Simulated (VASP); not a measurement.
# AlOs (P6_3/mmc) in VASP: notebook

The runs below take AlOs through single point, with PBEsol.

Program: VASP 6.6.1. These are calculated values, not measurements. Logs are shortened: lines on timing, memory, paths and dates and some standing lists are left out, and cuts for length are marked.

## (1) The crystal as given

It takes space group P6_3/mmc (No. 194, hexagonal). The conventional cell has a = 3.888 Å, b = 3.888 Å, c = 4.928 Å, α = 90.00°, β = 90.00°, γ = 120.00°. Around Os (site symmetry -3m) lie 2 Os at 2.46 Å and 6 Al at 2.56 Å. Al (site symmetry -6m2) has 6 Os at 2.56 Å as nearest neighbours.

The cell comes from a database or a generator and needn't be the stable form of this composition.

## (2) Single point, PBEsol

File INCAR:

```
PREC = Accurate
ENCUT = 520
EDIFF = 1E-6
ISMEAR = 0
SIGMA = 0.05
LREAL = F
LASPH = T
NELM = 80
ALGO = Normal
ISIF = 2
LWAVE = F
LCHARG = F
GGA = PS
NBANDS = 19
```

File KPOINTS:

```
Automatic mesh
0
Gamma
  10 10 6
```

File POSCAR:

```
AlOs
1.0
    3.8884960678      0.0000000000      0.0000000000
   -1.9442480339      3.3675363773      0.0000000000
    0.0000000000      0.0000000000      4.9280107797
Os Al
2 2
Direct
    0.0000000000      0.0000000000      0.0000000000
    0.0000000000      0.0000000000      0.5000000000
    0.3333333333      0.6666666667      0.2500000000
    0.6666666667      0.3333333333      0.7500000000
```

Potentials or basis: VASP PAW PBE potentials, release 64 (Os, Al).

Launch:

```bash
> cat potpaw_PBE.64/Os/POTCAR potpaw_PBE.64/Al/POTCAR > POTCAR
> mpirun -np 1 vasp_std > vasp.out
```

OUTCAR:

```text
PREC = Accurate
   ENCUT = 520
   EDIFF = 1E-6
   ISMEAR = 0
   LREAL = F
   LASPH = T
   NELM = 80
   ISIF = 2
   GGA = PS

 ion  position               nearest neighbor table
   1  0.000  0.000  0.000-   2 2.46   2 2.46   4 2.56   3 2.56   4 2.56   3 2.56   4 2.56   3 2.56

   2  0.000  0.000  0.500-   1 2.46   1 2.46   4 2.56   3 2.56   4 2.56   3 2.56   4 2.56   3 2.56

   3  0.333  0.667  0.250-   1 2.56   2 2.56   1 2.56   2 2.56   1 2.56   2 2.56   4 3.33   4 3.33
                             4 3.33   4 3.33   4 3.33   4 3.33
   4  0.667  0.333  0.750-   1 2.56   2 2.56   1 2.56   2 2.56   1 2.56   2 2.56   3 3.33   3 3.33
                             3 3.33   3 3.33   3 3.33   3 3.33

  LATTYP: Found a hexagonal cell.
 ALAT       =     3.8884960678
 C/A-ratio  =     1.2673307864

  Lattice vectors:

 A1 = (   3.8884960678,   0.0000000000,   0.0000000000)
 A2 = (  -1.9442480339,   3.3675363773,   0.0000000000)
 A3 = (   0.0000000000,   0.0000000000,   4.9280107797)

Analysis of symmetry for initial positions (statically):
=====================================================================
 Subroutine PRICEL returns:
 Original cell was already a primitive cell.

 Routine SETGRP: Setting up the symmetry group for a
 hexagonal supercell.

 Subroutine GETGRP returns: Found 24 space group operations
 (whereof 12 operations were pure point group operations)
 out of a pool of 24 trial point group operations.

The static configuration has the point symmetry D_3d.
 The point group associated with its full space group is D_6h.

Analysis of symmetry for dynamics (positions and initial velocities):
=====================================================================
 Subroutine PRICEL returns:
 Original cell was already a primitive cell.

 Routine SETGRP: Setting up the symmetry group for a
 hexagonal supercell.

 Subroutine GETGRP returns: Found 24 space group operations
 (whereof 12 operations were pure point group operations)
 out of a pool of 24 trial point group operations.

The dynamic configuration has the point symmetry D_3d.
 The point group associated with its full space group is D_6h.

 Subroutine INISYM returns: Found 24 space group operations
 (whereof 12 operations are pure point group operations),
 and found     1 'primitive' translations

----------------------------------------------------------------------------------------

                                     Primitive cell

  volume of cell :      64.5306

  direct lattice vectors                    reciprocal lattice vectors
     3.888496068  0.000000000  0.000000000     0.257168834  0.148476496  0.000000000
    -1.944248034  3.367536377  0.000000000     0.000000000  0.296952991  0.000000000
     0.000000000  0.000000000  4.928010780     0.000000000  0.000000000  0.202921634

  length of vectors
     3.888496068  3.888496068  4.928010780     0.296952991  0.296952991  0.202921634

  position of ions in fractional coordinates (direct lattice)
     0.000000000  0.000000000  0.000000000
     0.000000000  0.000000000  0.500000000
     0.333333333  0.666666667  0.250000000
     0.666666667  0.333333333  0.750000000

  ion indices of the primitive-cell ions
   primitive index   ion index
                 1           1
                 2           2
                 3           3
                 4           4

----------------------------------------------------------------------------------------

 KPOINTS: Automatic mesh

Automatic generation of k-mesh.
 Grid dimensions read from file:
 generate k-points for:   10   10    6

 Generating k-lattice:

  Cartesian coordinates                     Fractional coordinates (reciprocal lattice)
     0.025716883  0.014847650  0.000000000     0.100000000  0.000000000  0.000000000
     0.000000000  0.029695299  0.000000000     0.000000000  0.100000000  0.000000000
     0.000000000  0.000000000  0.033820272     0.000000000  0.000000000  0.166666667

  Length of vectors
     0.029695299  0.029695299  0.033820272

  Shift w.r.t. Gamma in fractional coordinates (k-lattice)
     0.000000000  0.000000000  0.000000000

 Subroutine IBZKPT returns following result:
 ===========================================

 Found     56 irreducible k-points:

 Following reciprocal coordinates:
            Coordinates               Weight
  0.000000  0.000000  0.000000      1.000000
  0.100000  0.000000  0.000000      6.000000
  0.200000  0.000000  0.000000      6.000000
  0.300000  0.000000  0.000000      6.000000
  0.400000  0.000000  0.000000      6.000000
  0.500000 -0.000000  0.000000      3.000000
[... 16 lines left out ...]
  0.300000  0.100000  0.166667     24.000000
  0.400000  0.100000  0.166667     24.000000
 [... further k-points ...]
   k-points           NKPTS =     56   k-points in BZ     NKDIM =     56   number of bands    NBANDS=     19
   number of dos      NEDOS =    301   number of ions     NIONS =      4
   total plane-waves  NPLWV =  36000
   dimension x,y,z NGX =    30 NGY =   30 NGZ =   40
   dimension x,y,z NGXF=    60 NGYF=   60 NGZF=   80
   ions per type =               2   2
   NGX,Y,Z   is equivalent  to a cutoff of  12.83, 12.83, 13.49 a.u.
   NGXF,Y,Z  is equivalent  to a cutoff of  25.65, 25.65, 26.99 a.u.
 SYSTEM =  unknown system
   PREC   = accura    normal or accurate (medium, high low for compatibility)
   ISTART =      0    job   : 0-new  1-cont  2-samecut
   ICHARG =      2    charge: 1-file 2-atom 10-const
   ISPIN  =      1    spin polarized calculation?
   LNONCOLLINEAR =      F non collinear calculations
   LSORBIT =      F    spin-orbit coupling
   LASPH  =      T    aspherical Exc in radial PAW
   ENCUT  =  520.0 eV  38.22 Ry    6.18 a.u.   7.23  7.23  9.16*2*pi/ulx,y,z
   NELM   =     80;   NELMIN=  2; NELMDL= -5     # of ELM steps
   EDIFF  = 0.1E-05   stopping-criterion for ELM
   LREAL  =      F    real-space projection
   EDIFFG = 0.1E-04   stopping-criterion for IOM
   NSW    =      0    number of steps for IOM
   IBRION =     -1    ionic relax: 0-MD 1-quasi-New 2-CG
   NFREE  =      0    steps in history (QN), initial steepest desc. (CG)
   ISIF   =      2    stress and relaxation
   ISYM   =      2    0-nonsym 1-usesym 2-fastsym
   POTIM  = 0.5000    time-step for ionic-motion
   TEBEG  =    0.0;   TEEND  =   0.0 temperature during run
   PSTRESS=    0.0 pullay stress
   NELECT =      22.0000    total number of electrons
   NUPDOWN=      -1.0000    fix difference up-down
   EMIN   =  10.00;   EMAX   =-10.00  energy-range for DOS
   EFERMI =   0.00;   METHOD = LEGACY
   ISMEAR =     0;   SIGMA  =   0.05  broadening in eV -4-tet -1-fermi 0-gaus
   EFERMI_NEDOS =   21; number of points for ismear=-14 and -15
   IALGO  =     38    algorithm
   IMIX   =      4    mixing-type and parameters
     AMIX     =   0.40;   BMIX     =  1.00
     AMIX_MAG =   1.60;   BMIX_MAG =  1.00
  volume/ion in A,a.u.               =      16.13       108.87
  Fermi-wavevector in a.u.,A,eV,Ry     =   1.143652  2.161189 17.795599  1.307940
  Thomas-Fermi vector in A             =   2.280346
   LORBIT       =      0    0 simple, 1 ext, 2 COOP (PROOUT), +10 PAW based schemes
   GGA     = PS    functional components
   LHFCALC =     F    Hartree Fock is set to
   AEXX    =    0.0000 exact exchange contribution
   IVDW    =     0    specifies the selected vdW correction
   LEPSILON=     F    determine dielectric tensor
   LRPA    =     F    only Hartree local field effects (RPA)
 non-spin polarized calculation
 Gauss-broadening in eV      SIGMA  =   0.05
  energy-cutoff  :      520.00
  volume of cell :       64.53
 maximum number of plane-waves:      1765
 NGX is ok and might be reduce to    30
   NGX = 15   NGY = 15   NGZ = 19

 number of electron      22.0000002 magnetization

 Free energy of the ion-electron system (eV)
  ---------------------------------------------------
  ext. energy  EPLUGINS =         0.00000000
  ---------------------------------------------------
  free energy    TOTEN  =       -31.44571169 eV

  energy without entropy =      -31.44263120  energy(sigma->0) =      -31.44417144

 E-fermi :   6.8065     XC(G=0): -11.6488

 val. band max:        6.7993451222   @ k =   0.5000  -0.0000   0.1667
 cond. band min:       6.8196707500   @ k =   0.5000  -0.0000   0.5000
 fundamental gap:      0.0203256278
 Fermi energy:         6.8065387263

 k-point     1 :       0.0000    0.0000    0.0000
  band No.  band energies     occupation
      1      -2.8836      2.00000
      2       1.6572      2.00000
      3       2.3103      2.00000
      4       2.4580      2.00000
      5       2.4580      2.00000
      6       3.8045      2.00000
[... 11 lines left out ...]
     18      14.9918      0.00000
     19      14.9918      0.00000

 k-point     2 :       0.1000    0.0000    0.0000
  band No.  band energies     occupation
      1      -2.7347      2.00000
      2       1.6603      2.00000
      3       2.1461      2.00000
      4       2.4556      2.00000
      5       2.4719      2.00000
      6       3.6489      2.00000
[... 11 lines left out ...]
     18      14.9079      0.00000
     19      14.9884      0.00000

 k-point     3 :       0.2000    0.0000    0.0000
  band No.  band energies     occupation
      1      -2.3020      2.00000
      2       1.6130      2.00000
      3       1.6789      2.00000
      4       2.4341      2.00000
      5       2.9335      2.00000
      6       3.2814      2.00000
[... 11 lines left out ...]
     18      15.1244      0.00000
     19      15.2872      0.00000

 k-point     4 :       0.3000    0.0000    0.0000
  band No.  band energies     occupation
      1      -1.6392      2.00000
      2       1.2016      2.00000
      3       1.6579      2.00000
      4       2.3868      2.00000
      5       2.8197      2.00000
      6       3.5718      2.00000
[... 407 lines left out ...]
     18      14.7019      0.00000
     19      14.9472      0.00000

 k-point    23 :       0.3000    0.1000    0.1667
  band No.  band energies     occupation
      1      -0.9120      2.00000
      2       1.0936      2.00000
      3       1.8953      2.00000
      4       2.4854      2.00000
      5       2.6841      2.00000
      6       3.6333      2.00000
[... 11 lines left out ...]
     18      14.1841      0.00000
     19      15.0157      0.00000

 k-point    24 :       0.4000    0.1000    0.1667
  band No.  band energies     occupation
      1      -0.2315      2.00000
      2       1.0895      2.00000
      3       1.5576      2.00000
      4       2.3757      2.00000
      5       2.4827      2.00000
      6       3.8647      2.00000
[... 11 lines left out ...]
     18      13.9854      0.00000
     19      15.1858      0.00000

 [... further k-points ...]
[... 5 lines left out ...]
  --------------------------------------------------------------------------------------
  -------------------------------------------------------------------------------------
  Total        2.8698417      2.8698417      2.8119622      0.0000000      0.0000000      0.0000000
  in kB       71.2529599     71.2529599     69.8159168      0.0000000      0.0000000      0.0000000
  external PRESSURE =      70.7739455 kB  Pullay stress =       0.0000000 kB

 VOLUME and BASIS-vectors are now :
 -----------------------------------------------------------------------------
  energy-cutoff  :      520.00
  volume of cell :       64.53
      direct lattice vectors                 reciprocal lattice vectors
     3.888496068  0.000000000  0.000000000     0.257168834  0.148476496  0.000000000
    -1.944248034  3.367536377  0.000000000     0.000000000  0.296952991  0.000000000
     0.000000000  0.000000000  4.928010780     0.000000000  0.000000000  0.202921634

 POSITION                                       TOTAL-FORCE (eV/Angst)
 -----------------------------------------------------------------------------------
      0.00000      0.00000      0.00000        -0.000000      0.000000     -0.000000
      0.00000      0.00000      2.46401        -0.000000      0.000000     -0.000000
     -0.00000      2.24502      1.23200         0.000000     -0.000000      0.000000
      1.94425      1.12251      3.69601         0.000000      0.000000     -0.000000
 -----------------------------------------------------------------------------------
    total drift:                                0.000000     -0.000000      0.000000

  FREE ENERGIE OF THE ION-ELECTRON SYSTEM (eV)
  ---------------------------------------------------
  free  energy   TOTEN  =       -31.4457116912 eV

  energy  without entropy=      -31.4426311968  energy(sigma->0) =      -31.44417144
```

Run time: 42 s. Hardware: 1 thread of Intel Xeon 6975P-C (Granite Rapids), shared host; peak memory 0.21 GiB.

Results:

- Free energy: -31.4457 eV
- Pressure: 7.1 GPa
- Band gap on the k mesh: none (metal or under the smearing width)

Stress tensor (GPa, compression positive):
```
7.13 0.00 0.00
0.00 7.13 0.00
0.00 0.00 6.98
```

Levels at points of the mesh, in eV from the Fermi level:
| k point | band 7 | band 8 | band 9 | band 10 | band 11 | band 12 | band 13 | band 14 | band 15 | band 16 |
| --- | --- | --- | --- | --- | --- | --- | --- | --- | --- | --- |
| (0.00, 0.00, 0.00) | -3.00 | -2.58 | -1.30 | -1.30 | 1.82 | 1.82 | 3.92 | 3.92 | 5.23 | 7.11 |
| (0.50, 0.00, 0.00) | -1.50 | -1.17 | -0.08 | 0.33 | 0.34 | 0.60 | 0.75 | 1.56 | 1.76 | 6.66 |
| (0.00, 0.00, 0.50) | -2.34 | -2.34 | -1.72 | -1.72 | -1.72 | -1.72 | 5.31 | 5.31 | 7.92 | 7.92 |
| (0.50, 0.00, 0.50) | -2.31 | -2.31 | -0.71 | -0.71 | -0.57 | -0.57 | 0.01 | 0.01 | 4.20 | 4.20 |

Caveat: the PAW data sets were made with another functional, which shifts forces and pressure a little.

## (3) Single point, PBEsol

This run uses another cell than the first one, of 16.47 Å³/atom, 1.021 times its volume.

File INCAR:

```
PREC = Accurate
ENCUT = 520
EDIFF = 1E-6
ISMEAR = 0
SIGMA = 0.05
LREAL = False
LASPH = True
NELM = 80
ALGO = Normal
ISIF = 2
LWAVE = False
LCHARG = True
GGA = PS
LELF = True
LVHAR = True
NBANDS = 19
```

File KPOINTS:

```
regular mesh
0
Gamma
  10 10 6
```

File POSCAR:

```
AlOs
1.0
    3.9269012736      0.0000000000      0.0000000000
   -1.9634506368      3.4007962611      0.0000000000
    0.0000000000      0.0000000000      4.9327585098
Os Al
2 2
Direct
    0.0000000000      0.0000000000      0.0000000000
    0.0000000000      0.0000000000      0.5000000000
    0.3333333333      0.6666666667      0.2500000000
    0.6666666667      0.3333333333      0.7500000000
```

Potentials or basis: VASP PAW PBE potentials, release 64 (Os, Al).

Launch:

```bash
> cat potpaw_PBE.64/Os/POTCAR potpaw_PBE.64/Al/POTCAR > POTCAR
> mpirun -np 1 vasp_std > vasp.out
```

Wall time 33 s (1 thread of Intel Xeon 6975P-C (Granite Rapids), shared host); peak memory 0.21 GiB.

The run converged. Its results:

```
Free energy            : -31.4900 eV
Pressure               : 3.4 GPa
Band gap on the k mesh : none (metal or under the smearing width)
```

Levels at points of the mesh, in eV from the Fermi level:
| k point | band 7 | band 8 | band 9 | band 10 | band 11 | band 12 | band 13 | band 14 | band 15 | band 16 |
| --- | --- | --- | --- | --- | --- | --- | --- | --- | --- | --- |
| (0.00, 0.00, 0.00) | -2.95 | -2.52 | -1.24 | -1.24 | 1.83 | 1.83 | 3.78 | 3.78 | 5.13 | 7.02 |
| (0.50, 0.00, 0.00) | -1.53 | -1.17 | -0.08 | 0.31 | 0.38 | 0.54 | 0.78 | 1.60 | 1.77 | 6.42 |
| (0.00, 0.00, 0.50) | -2.28 | -2.28 | -1.69 | -1.69 | -1.69 | -1.69 | 5.19 | 5.19 | 7.74 | 7.74 |
| (0.50, 0.00, 0.50) | -2.27 | -2.27 | -0.73 | -0.73 | -0.57 | -0.57 | 0.03 | 0.03 | 4.11 | 4.11 |

Caveat: the PAW data sets were made with another functional, which shifts forces and pressure a little. Spin-orbit coupling is left out, which matters for the levels of Os.

## (4) Single point, PBEsol

This run uses another cell than the first one, of 16.80 Å³/atom, 1.042 times its volume.

File INCAR:

```
SYSTEM = AlOs
ALGO = Normal ; EDIFF = 1E-7
ENCUT = 520 ; GGA = PS
ISIF = 2 ; ISMEAR = 0
LASPH = .True. ; LCHARG = .True.
LELF = .True. ; LREAL = .False.
LVHAR = .True. ; LWAVE = .False.
NBANDS = 19 ; NELM = 80
PREC = Accurate ; SIGMA = 0.05
```

File KPOINTS:

```
k-points
0
Gamma
  10 10 6
  0 0 0
```

File POSCAR:

```
AlOs
1.0
    3.9672413371      0.0000000000      0.0000000000
   -1.9836206685      3.4357317809      0.0000000000
    0.0000000000      0.0000000000      4.9315847777
Os Al
2 2
Direct
    0.0000000000      0.0000000000      0.0000000000
    0.0000000000      0.0000000000      0.5000000000
    0.3333333333      0.6666666667      0.2500000000
    0.6666666667      0.3333333333      0.7500000000
```

Launch:

```bash
> cat potpaw_PBE.64/Os/POTCAR potpaw_PBE.64/Al/POTCAR > POTCAR
> mpirun -np 1 vasp_std > vasp.out
```

It took 42 s on 1 thread of Intel Xeon 6975P-C (Granite Rapids), shared host; peak memory 0.21 GiB.

The run converged. Its results:

| Quantity | Value |
| --- | --- |
| Free energy | -31.5051 eV |
| Pressure | 0.2 GPa |
| Band gap on the k mesh | none (metal or under the smearing width) |

Stress tensor (GPa, compression positive):
```
0.18 0.00 0.00
0.00 0.18 0.00
0.00 0.00 0.30
```

Levels at points of the mesh, in eV from the Fermi level:
```
           k point  band 7  band 8  band 9  band 10  band 11  band 12  band 13  band 14  band 15  band 16
(0.00, 0.00, 0.00)   -2.90   -2.44   -1.16    -1.16     1.86     1.86     3.64     3.64     5.02     6.95
(0.50, 0.00, 0.00)   -1.57   -1.18   -0.06     0.29     0.43     0.47     0.81     1.64     1.80     6.18
(0.00, 0.00, 0.50)   -2.23   -2.23   -1.66    -1.66    -1.66    -1.66     5.08     5.08     7.56     7.56
(0.50, 0.00, 0.50)   -2.22   -2.22   -0.76    -0.76    -0.57    -0.57     0.04     0.04     4.03     4.03
```

Caveat: the PAW data sets were made with another functional, which shifts forces and pressure a little.

## (5) The runs side by side

| cell | gap on the mesh (eV) | pressure (GPa) |
| --- | --- | --- |
| P6_3/mmc, 16.13 Å³/atom | none | 7.1 |
| P6_3/mmc, 16.47 Å³/atom | none | 3.4 |
| P6_3/mmc, 16.8 Å³/atom | none | 0.2 |

Alike in all rows: task single point; level PBEsol; potentials or basis VASP PAW PBE potentials, release 64 (Os, Al); no spin polarisation; k mesh 10 × 10 × 6; cutoff (eV) 520; smearing gaussian 0.05 eV.

Every run on the cell as given and a fine mesh finds a metal.

Caveats: the PAW data sets were made with another functional, which shifts forces and pressure a little.

Absolute energies hang on the potentials; compare differences alone.
